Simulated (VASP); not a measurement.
An input for Quantum ESPRESSO's pw.x (written as the equivalent of a VASP run, and not itself run):

```
&CONTROL
  calculation = 'vc-relax'
  pseudo_dir = './pseudo'
  outdir = './out'
  tprnfor = .true.
  tstress = .true.
  nstep = 60
  forc_conv_thr = 0.00078
/
&SYSTEM
  ibrav = 0
  nat = 4
  ntyp = 1
  ecutwfc = 78
  occupations = 'smearing'
  smearing = 'gaussian'
  degauss = 0.003675
  input_dft = 'pbesol'
/
&ELECTRONS
  conv_thr = 7.3e-08
  electron_maxstep = 100
/
&IONS
/
&CELL
/
ATOMIC_SPECIES
  Ge 72.630 Ge.upf
CELL_PARAMETERS angstrom
     5.5244200   -0.0000000    0.0000000
     0.0000000    4.0700733    0.0000000
     0.0000000    0.0000000    4.0700733
ATOMIC_POSITIONS crystal
  Ge   0.0000000  0.0000000  0.0000000
  Ge   0.2500000  0.0000000  0.5000000
  Ge   0.5000000  0.5000000  0.5000000
  Ge   0.7500000  0.5000000  0.0000000
K_POINTS automatic
  4 5 5 0 0 0
```

Task: Translate this input to VASP (INCAR, KPOINTS, POSCAR, choice of POTCAR).

Result: One answer among several that fit: 
INCAR:
```
SYSTEM = Ge
PREC = Accurate
ENCUT = 400
EDIFF = 1E-6
NELM = 100
ALGO = Normal
LREAL = .FALSE.
LASPH = .TRUE.
ISMEAR = 0
SIGMA = 0.05
GGA = PS
LMAXMIX = 4
LWAVE = .FALSE.
LCHARG = .FALSE.
IBRION = 2
ISIF = 3
NSW = 60
EDIFFG = -0.02
```

File KPOINTS:
```
Automatic mesh
0
Gamma
4 5 5
0 0 0
```

POSCAR:
```
Ge
1
    5.5244200213    -0.0000000000     0.0000000000
    0.0000000000     4.0700732992     0.0000000000
    0.0000000000     0.0000000000     4.0700732992
Ge
4
Direct
  0.0000000000   0.0000000000   0.0000000000
  0.2500000000   0.0000000000   0.5000000000
  0.5000000000   0.5000000000   0.5000000000
  0.7500000000   0.5000000000   0.0000000000
```

POTCAR, in this order: Ge_d (PBE.64 set). Program: vasp_std.

The two are equivalent in intent, not identical: the potentials are each code's own (VASP's PAW set, PseudoDojo norm-conserving files in pw.x), so ENCUT and ecutwfc are chosen apart and not converted; conv_thr bounds pw.x's estimated SCF error, while EDIFF bounds the energy change between steps; forc_conv_thr acts on force components and is met together with etot_conv_thr.

The crystal is Ge in a tetragonally distorted diamond structure: the long axis is 1.357 times the short ones, where cubic diamond, the stable form of Ge, would have √2. This starting shape is not yet relaxed: on the same mesh, the VASP run ends at 5.608 Å along the long axis and 4.032 Å along the short ones, closer to cubic. The coarse 4 × 5 × 5 k-mesh breaks the cubic symmetry, so a denser mesh is needed for a sound cell shape. This run relaxes the cell and the atoms. Symmetry was kept, so distortions that lower it aren't found. The start is the result of an earlier pass.
